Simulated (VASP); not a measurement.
Output of a VASP run:

### OSZICAR
```
       N       E                     dE             d eps       ncg     rms          rms(c)
DAV:   1     0.826803444740E+02    0.82680E+02   -0.93804E+03  1792   0.186E+03
DAV:   2    -0.562845944533E+01   -0.88309E+02   -0.86022E+02  1687   0.281E+02
DAV:   3    -0.789040188460E+01   -0.22619E+01   -0.22552E+01  2065   0.583E+01
DAV:   4    -0.790805429935E+01   -0.17652E-01   -0.17651E-01  2188   0.416E+00
DAV:   5    -0.790833130611E+01   -0.27701E-03   -0.27700E-03  2115   0.428E-01    0.981E+00
DAV:   6    -0.842907667073E+01   -0.52075E+00   -0.12999E+01  1789   0.663E+01    0.106E+01
DAV:   7    -0.707747298676E+01    0.13516E+01   -0.58841E+00  1849   0.696E+01    0.347E+00
DAV:   8    -0.706467754530E+01    0.12795E-01   -0.20910E-01  1874   0.706E+00    0.142E+00
DAV:   9    -0.705663678081E+01    0.80408E-02   -0.15361E-02  2052   0.185E+00    0.164E-01
DAV:  10    -0.705650825118E+01    0.12853E-03   -0.57303E-04  2336   0.397E-01    0.671E-02
DAV:  11    -0.705650495602E+01    0.32952E-05   -0.36709E-05  2216   0.908E-02    0.209E-02
DAV:  12    -0.705650415418E+01    0.80183E-06   -0.14812E-06  1584   0.131E-02
   1 F= -.70565042E+01 E0= -.70563179E+01  d E =-.558614E-03
```

### OUTCAR
```
------------------------ aborting loop because EDIFF is reached ----------------------------------------
  FORCE on cell =-STRESS in cart. coord.  units (eV):
  Direction    XX          YY          ZZ          XY          YZ          ZX
  --------------------------------------------------------------------------------------
  Total        0.0180161      0.0180161      0.0180161      0.0000000      0.0000000      0.0000000
  in kB        1.1969318      1.1969318      1.1969318      0.0000000      0.0000000      0.0000000
  external PRESSURE =       1.1969318 kB  Pullay stress =       0.0000000 kB
  volume of cell :       24.12
      direct lattice vectors                 reciprocal lattice vectors
     2.889130000  0.000000000  0.000000000     0.346124958  0.000000000  0.000000000
     0.000000000  2.889130000  0.000000000     0.000000000  0.346124958  0.000000000
     0.000000000  0.000000000  2.889130000     0.000000000  0.000000000  0.346124958
 POSITION                                       TOTAL-FORCE (eV/Angst)
 -----------------------------------------------------------------------------------
      1.44457      1.44457      1.44457         0.000000      0.000000      0.000000
      0.00000      0.00000      0.00000         0.000000      0.000000      0.000000
 -----------------------------------------------------------------------------------
    total drift:                                0.000000     -0.000000      0.000000
  FREE ENERGIE OF THE ION-ELECTRON SYSTEM (eV)
  ---------------------------------------------------
  free  energy   TOTEN  =        -7.0565041542 eV

  energy  without entropy=       -7.0559455402  energy(sigma->0) =       -7.05631795
```
(Selected blocks of OUTCAR.)

File POSCAR:
```
ZnNi
1
    2.8891300000     0.0000000000     0.0000000000
    0.0000000000     2.8891300000     0.0000000000
    0.0000000000     0.0000000000     2.8891300000
Zn Ni
1 1
Direct
  0.5000000000   0.5000000000   0.5000000000
  0.0000000000   0.0000000000   0.0000000000
```

Reconstruct the remaining input files.

This is not unique; one that fits is the input of the run itself, PBE GGA, plane waves, VASP's PBE PAW potentials (set 64).

INCAR:
```
ALGO = Normal
EDIFF = 1E-6
ENCUT = 400
GGA = PE
ISIF = 2
ISMEAR = 1
LASPH = .TRUE.
LCHARG = .FALSE.
LMAXMIX = 4
LREAL = .FALSE.
LWAVE = .FALSE.
NELM = 100
PREC = Normal
SIGMA = 0.1
SYSTEM = ZnNi
```

**KPOINTS**
```
Automatic mesh
0
Gamma
11 11 11
0 0 0
```

POTCAR, in this order: Zn Ni (PBE.64 set). Program: vasp_std.

The structure comes from a computed database's ZnNi entry (Pm-3m); how it stands against other phases isn't given here. The cell was not relaxed at this level. The run is one of a series of settings (PREC = Normal against the base run), some of them coarse on purpose. The run is not spin-polarised, so no magnetic state was tried.
